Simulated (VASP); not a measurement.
# ZrTiN2 (Imma) in VASP: notebook

Runs on ZrTiN2. Level: PBEsol. Tasks: single point, relaxation of cell and atoms.

Program: VASP 6.6.1. These are calculated values, not measurements. Logs are shortened: lines on timing, memory, paths and dates and some standing lists are left out, and cuts for length are marked.

### Step 1. The cell of the first run

Symmetry: Imma, No. 74, orthorhombic system. The conventional cell has a = 6.230 Å, b = 8.803 Å, c = 6.206 Å, α = 90.00°, β = 90.00°, γ = 90.00°. Within 2.8 Å of Ti (site symmetry 2/m) lie 6 N at 2.15 Å. Within 2.9 Å of Ti (site symmetry 2/m) lie 6 N at 2.20 Å. Within 2.9 Å of Zr (site symmetry 2/m) lie 6 N at 2.20 Å. Zr (site symmetry 2/m) has 6 N at 2.25 to 2.26 Å and 6 Ti at 3.10 to 3.11 Å and 6 Zr at 3.11 Å within 3.2 Å. N (site symmetry 2) has 3 Ti at 2.15 to 2.20 Å and 3 Zr at 2.20 to 2.26 Å within 2.8 Å. N (site symmetry mm2) has 2 Ti at 2.15 Å and 4 Zr at 2.20 to 2.25 Å within 2.8 Å. Within 2.8 Å of N (site symmetry mm2) lie 4 Ti at 2.15 to 2.20 Å and 2 Zr at 2.25 Å.

### Step 2. Single point, PBEsol

File INCAR:

```
ALGO = Normal ; EDIFF = 1E-6
ENCUT = 520 ; GGA = PS
ISIF = 2 ; ISMEAR = 0
LASPH = True ; LCHARG = False
LREAL = Auto ; LWAVE = False
NBANDS = 82 ; NELM = 60
PREC = Accurate ; SIGMA = 0.1
```

File KPOINTS:

```
k-points
0
Gamma
  4 4 4
```

File POSCAR:

```
ZrTiN2
1.0
   -4.4051741988      4.4051741988      0.0000000000
   -4.3967609584      0.0084132404      4.4013861914
   -0.0084132404      4.3967609584      4.4013861914
Ti Zr N
4 4 8
Direct
    0.7500000000      0.7500000000      0.7500000000
    0.2500000000      0.7500000000      0.7500000000
    0.7500000000      0.2500000000      0.7500000000
    0.2500000000      0.7500000000      0.2500000000
    0.7500000000      0.7500000000      0.2500000000
    0.2500000000      0.2500000000      0.7500000000
    0.7500000000      0.2500000000      0.2500000000
    0.2500000000      0.2500000000      0.2500000000
    0.0062414128     -0.0062414128     -0.0062414128
    0.5062414128     -0.0062414128     -0.0062414128
    0.0000000000      0.5122909800     -0.0122909800
    0.0000000000     -0.0119686668      0.5119686668
    0.5000000000      0.5119686668     -0.0119686668
    0.5000000000     -0.0122909800      0.5122909800
   -0.0062414128      0.5062414128      0.5062414128
    0.4937585872      0.5062414128      0.5062414128
```

Potentials or basis: VASP PAW PBE potentials, release 64 (Ti_sv, Zr_sv, N).

Command:

```console
> cat potpaw_PBE.64/Ti_sv/POTCAR potpaw_PBE.64/Zr_sv/POTCAR potpaw_PBE.64/N/POTCAR > POTCAR
> mpirun -np 1 vasp_std > vasp.out
```

OUTCAR:

```text
EDIFF = 1E-6
   ENCUT = 520
   GGA = PS
   ISIF = 2
   ISMEAR = 0
   LASPH = True
   LREAL = Auto
   NELM = 60
   PREC = Accurate

 ion  position               nearest neighbor table
   1  0.750  0.750  0.750-  11 2.15  14 2.15  10 2.15  15 2.15  12 2.15  13 2.15   7 3.10   7 3.10
                             5 3.11   6 3.11   5 3.11   6 3.11
   2  0.250  0.750  0.750-  11 2.15  14 2.15   9 2.15  16 2.15  12 2.15  13 2.15   8 3.10   8 3.10
                             6 3.11   6 3.11   5 3.11   5 3.11
   3  0.750  0.250  0.750-   9 2.20  10 2.20  15 2.20  16 2.20  12 2.20  13 2.20   5 3.10   5 3.10
                             7 3.11   8 3.11   7 3.11   8 3.11   6 3.11   6 3.11
   4  0.250  0.750  0.250-   9 2.20  10 2.20  15 2.20  16 2.20  12 2.20  13 2.20   6 3.10   6 3.10
                             8 3.11   7 3.11   8 3.11   7 3.11   5 3.11   5 3.11
   5  0.750  0.750  0.250-   9 2.20  10 2.20  15 2.20  16 2.20  11 2.20  14 2.20   3 3.10   3 3.10
                             1 3.11   2 3.11   1 3.11   7 3.11   7 3.11   8 3.11   2 3.11   8 3.11
   6  0.250  0.250  0.750-   9 2.20  10 2.20  15 2.20  16 2.20  11 2.20  14 2.20   4 3.10   4 3.10
                             2 3.11   7 3.11   8 3.11   1 3.11   2 3.11   8 3.11   1 3.11   7 3.11
   7  0.750  0.250  0.250-  12 2.25  13 2.25  11 2.25  14 2.25   9 2.26  16 2.26   1 3.10   1 3.10
                             3 3.11   3 3.11   6 3.11   5 3.11   4 3.11   5 3.11   4 3.11   6 3.11
   8  0.250  0.250  0.250-  12 2.25  13 2.25  11 2.25  14 2.25  10 2.26  15 2.26   2 3.10   2 3.10
                             4 3.11   3 3.11   6 3.11   6 3.11   4 3.11   5 3.11   3 3.11   5 3.11
   9  0.006  0.994  0.994-   2 2.15   3 2.20   4 2.20   5 2.20   6 2.20   7 2.26
  10  0.506  0.994  0.994-   1 2.15   3 2.20   4 2.20   5 2.20   6 2.20   8 2.26
  11  0.000  0.512  0.988-   1 2.15   2 2.15   5 2.20   6 2.20   8 2.25   7 2.25
  12  0.000  0.988  0.512-   1 2.15   2 2.15   3 2.20   4 2.20   8 2.25   7 2.25
  13  0.500  0.512  0.988-   1 2.15   2 2.15   3 2.20   4 2.20   8 2.25   7 2.25
  14  0.500  0.988  0.512-   1 2.15   2 2.15   5 2.20   6 2.20   8 2.25   7 2.25
  15  0.994  0.506  0.506-   1 2.15   3 2.20   4 2.20   5 2.20   6 2.20   8 2.26
  16  0.494  0.506  0.506-   2 2.15   3 2.20   4 2.20   5 2.20   6 2.20   7 2.26

  LATTYP: Found a body centered orthorhombic cell.
 ALAT       =     6.2060608592
 B/A-ratio  =     1.0038343545
 C/A-ratio  =     1.4184154140

  Lattice vectors:

 A1 = (  -0.0084132404,   4.3967609584,  -4.4013861914)
 A2 = (   0.0084132404,  -4.3967609584,  -4.4013861914)
 A3 = (  -4.3967609584,   0.0084132404,   4.4013861914)

Analysis of symmetry for initial positions (statically):
=====================================================================
 Subroutine PRICEL returns:
 Original cell was already a primitive cell.

 Routine SETGRP: Setting up the symmetry group for a
 body centered orthorhombic supercell.

 Subroutine GETGRP returns: Found  8 space group operations
 (whereof  2 operations were pure point group operations)
 out of a pool of  8 trial point group operations.

The static configuration has the point symmetry C_2 .
 The point group associated with its full space group is D_2h.

Analysis of symmetry for dynamics (positions and initial velocities):
=====================================================================
 Subroutine PRICEL returns:
 Original cell was already a primitive cell.

 Routine SETGRP: Setting up the symmetry group for a
 body centered orthorhombic supercell.

 Subroutine GETGRP returns: Found  8 space group operations
 (whereof  2 operations were pure point group operations)
 out of a pool of  8 trial point group operations.

The dynamic configuration has the point symmetry C_2 .
 The point group associated with its full space group is D_2h.

 Subroutine INISYM returns: Found  8 space group operations
 (whereof  2 operations are pure point group operations),
 and found     1 'primitive' translations

----------------------------------------------------------------------------------------

                                     Primitive cell

  volume of cell :     170.1702

  direct lattice vectors                    reciprocal lattice vectors
    -4.405174199  4.405174199  0.000000000    -0.113502889  0.113502889 -0.113600575
    -4.396760958  0.008413240  4.401386191    -0.113938100 -0.113938100  0.113600575
    -0.008413240  4.396760958  4.401386191     0.113938100  0.113938100  0.113600575

  length of vectors
     6.229857097  6.221236060  6.221236060     0.196649186  0.197151900  0.197151900

  position of ions in fractional coordinates (direct lattice)
     0.750000000  0.750000000  0.750000000
     0.250000000  0.750000000  0.750000000
     0.750000000  0.250000000  0.750000000
     0.250000000  0.750000000  0.250000000
     0.750000000  0.750000000  0.250000000
     0.250000000  0.250000000  0.750000000
[... 44 lines left out ...]

  Length of vectors
     0.049162296  0.049287975  0.049287975

  Shift w.r.t. Gamma in fractional coordinates (k-lattice)
     0.000000000  0.000000000  0.000000000

 Subroutine IBZKPT returns following result:
 ===========================================

 Found     18 irreducible k-points:

 Following reciprocal coordinates:
            Coordinates               Weight
  0.000000  0.000000  0.000000      1.000000
  0.250000  0.000000  0.000000      4.000000
  0.500000  0.000000  0.000000      2.000000
  0.000000  0.250000 -0.000000      4.000000
  0.250000  0.250000 -0.000000      4.000000
  0.500000  0.250000 -0.000000      8.000000
[... 10 lines left out ...]
  0.500000 -0.250000  0.250000      2.000000
  0.000000  0.500000  0.500000      1.000000
   k-points           NKPTS =     18   k-points in BZ     NKDIM =     18   number of bands    NBANDS=     82
   number of dos      NEDOS =    301   number of ions     NIONS =     16
   total plane-waves  NPLWV = 110592
   dimension x,y,z NGX =    48 NGY =   48 NGZ =   48
   dimension x,y,z NGXF=    96 NGYF=   96 NGZF=   96
   ions per type =               4   4   8
   NGX,Y,Z   is equivalent  to a cutoff of  12.81, 12.83, 12.83 a.u.
   NGXF,Y,Z  is equivalent  to a cutoff of  25.62, 25.65, 25.65 a.u.
 SYSTEM =  unknown system
   PREC   = accura    normal or accurate (medium, high low for compatibility)
   ISTART =      0    job   : 0-new  1-cont  2-samecut
   ICHARG =      2    charge: 1-file 2-atom 10-const
   ISPIN  =      1    spin polarized calculation?
   LNONCOLLINEAR =      F non collinear calculations
   LSORBIT =      F    spin-orbit coupling
   LASPH  =      T    aspherical Exc in radial PAW
   ENCUT  =  520.0 eV  38.22 Ry    6.18 a.u.  11.58 11.57 11.57*2*pi/ulx,y,z
   NELM   =     60;   NELMIN=  2; NELMDL= -5     # of ELM steps
   EDIFF  = 0.1E-05   stopping-criterion for ELM
   LREAL  =      T    real-space projection
   EDIFFG = 0.1E-04   stopping-criterion for IOM
   NSW    =      0    number of steps for IOM
   IBRION =     -1    ionic relax: 0-MD 1-quasi-New 2-CG
   NFREE  =      0    steps in history (QN), initial steepest desc. (CG)
   ISIF   =      2    stress and relaxation
   ISYM   =      2    0-nonsym 1-usesym 2-fastsym
   POTIM  = 0.5000    time-step for ionic-motion
   TEBEG  =    0.0;   TEEND  =   0.0 temperature during run
   PSTRESS=    0.0 pullay stress
   NELECT =     136.0000    total number of electrons
   NUPDOWN=      -1.0000    fix difference up-down
   EMIN   =  10.00;   EMAX   =-10.00  energy-range for DOS
   EFERMI =   0.00;   METHOD = LEGACY
   ISMEAR =     0;   SIGMA  =   0.10  broadening in eV -4-tet -1-fermi 0-gaus
   EFERMI_NEDOS =   21; number of points for ismear=-14 and -15
   IALGO  =     38    algorithm
   IMIX   =      4    mixing-type and parameters
     AMIX     =   0.40;   BMIX     =  1.00
     AMIX_MAG =   1.60;   BMIX_MAG =  1.00
  volume/ion in A,a.u.               =      10.64        71.77
  Fermi-wavevector in a.u.,A,eV,Ry     =   1.519241  2.870949 31.403505  2.308092
  Thomas-Fermi vector in A             =   2.628253
   LORBIT       =      0    0 simple, 1 ext, 2 COOP (PROOUT), +10 PAW based schemes
   GGA     = PS    functional components
   LHFCALC =     F    Hartree Fock is set to
   AEXX    =    0.0000 exact exchange contribution
   IVDW    =     0    specifies the selected vdW correction
   LEPSILON=     F    determine dielectric tensor
   LRPA    =     F    only Hartree local field effects (RPA)
 non-spin polarized calculation
 Gauss-broadening in eV      SIGMA  =   0.10
  energy-cutoff  :      520.00
  volume of cell :      170.17
 maximum number of plane-waves:      4621
 NGX is ok and might be reduce to    48
   NGX = 23   NGY = 23   NGZ = 23

 number of electron     135.9999983 magnetization

 Free energy of the ion-electron system (eV)
  ---------------------------------------------------
  ext. energy  EPLUGINS =         0.00000000
  ---------------------------------------------------
  free energy    TOTEN  =      -168.15885410 eV

  energy without entropy =     -168.08670260  energy(sigma->0) =     -168.12277835

 E-fermi :  11.6958     XC(G=0): -12.9949

 val. band max:       11.6948078005   @ k =   0.0000  -0.2500   0.2500
 cond. band min:      11.6992361053   @ k =  -0.2500   0.2500  -0.0000
 fundamental gap:      0.0044283048
 Fermi energy:        11.6957658736

 k-point     1 :       0.0000    0.0000    0.0000
  band No.  band energies     occupation
      1     -45.8551      2.00000
      2     -45.8391      2.00000
      3     -45.8104      2.00000
      4     -45.8045      2.00000
      5     -37.4607      2.00000
      6     -37.3621      2.00000
[... 1483 lines left out ...]
     79      13.4420      0.00000
     80      13.4883      0.00000
 [bands above 80 left out]

------------------------ aborting loop because EDIFF is reached ----------------------------------------

  FORCE on cell =-STRESS in cart. coord.  units (eV):
  Direction    XX          YY          ZZ          XY          YZ          ZX
  --------------------------------------------------------------------------------------
  -------------------------------------------------------------------------------------
  Total        0.4360428      0.4360428      0.4686636      0.1476192     -0.0000000      0.0000000
  in kB        4.1054056      4.1054056      4.4125360      1.3898564     -0.0000000      0.0000000
  external PRESSURE =       4.2077824 kB  Pullay stress =       0.0000000 kB

 VOLUME and BASIS-vectors are now :
 -----------------------------------------------------------------------------
  energy-cutoff  :      520.00
  volume of cell :      170.17
      direct lattice vectors                 reciprocal lattice vectors
    -4.405174199  4.405174199  0.000000000    -0.113502889  0.113502889 -0.113600575
    -4.396760958  0.008413240  4.401386191    -0.113938100 -0.113938100  0.113600575
    -0.008413240  4.396760958  4.401386191     0.113938100  0.113938100  0.113600575

 POSITION                                       TOTAL-FORCE (eV/Angst)
 -----------------------------------------------------------------------------------
     -6.60776      6.60776      6.60208        -0.000000     -0.000000      0.000000
     -4.40517      4.40517      6.60208        -0.000000     -0.000000      0.000000
     -4.40938      6.60355      4.40139        -0.000000     -0.000000      0.000000
     -4.40097      2.20679      4.40139        -0.000000     -0.000000      0.000000
     -6.60355      4.40938      4.40139        -0.000000     -0.000000      0.000000
     -2.20679      4.40097      4.40139        -0.000000     -0.000000      0.000000
[... 8 lines left out ...]
     -6.60776      6.60776      4.45633        -0.000000      0.000000     -0.017979
     -4.40517      4.40517      4.45633        -0.000000      0.000000     -0.017979
 -----------------------------------------------------------------------------------
    total drift:                                0.000000     -0.000000      0.000000

  FREE ENERGIE OF THE ION-ELECTRON SYSTEM (eV)
  ---------------------------------------------------
  free  energy   TOTEN  =      -168.1588540972 eV

  energy  without entropy=     -168.0867025984  energy(sigma->0) =     -168.12277835
```

Wall time 7.8 min (1 thread of AMD EPYC 9R45 (Zen 5), shared host); peak memory 0.38 GiB.

Results:

- Free energy: -168.1589 eV
- Pressure: 0.4 GPa
- Largest force: 0.028 eV/Å
- Band gap on the k mesh: zero (bands 68 and 69 overlap by 1.32 eV)

Forces in eV/Å, atoms in the order of the input:
```
Ti   0.000  0.000  0.000
Ti   0.000  0.000  0.000
Ti   0.000  0.000  0.000
Ti   0.000  0.000  0.000
Zr   0.000  0.000  0.000
Zr   0.000  0.000  0.000
Zr   0.000  0.000  0.000
Zr   0.000  0.000  0.000
N    0.000  0.000  0.018
N    0.000  0.000  0.018
N    0.020  0.020  0.000
N   -0.019 -0.019  0.000
N    0.019  0.019  0.000
N   -0.020 -0.020  0.000
N    0.000  0.000 -0.018
N    0.000  0.000 -0.018
```

Stress tensor (GPa, compression positive):
```
0.41 0.14 0.00
0.14 0.41 0.00
0.00 0.00 0.44
```

Caveat: the PAW data sets were made with another functional, which shifts forces and pressure a little.

(Part 1 of 2 ends here.)
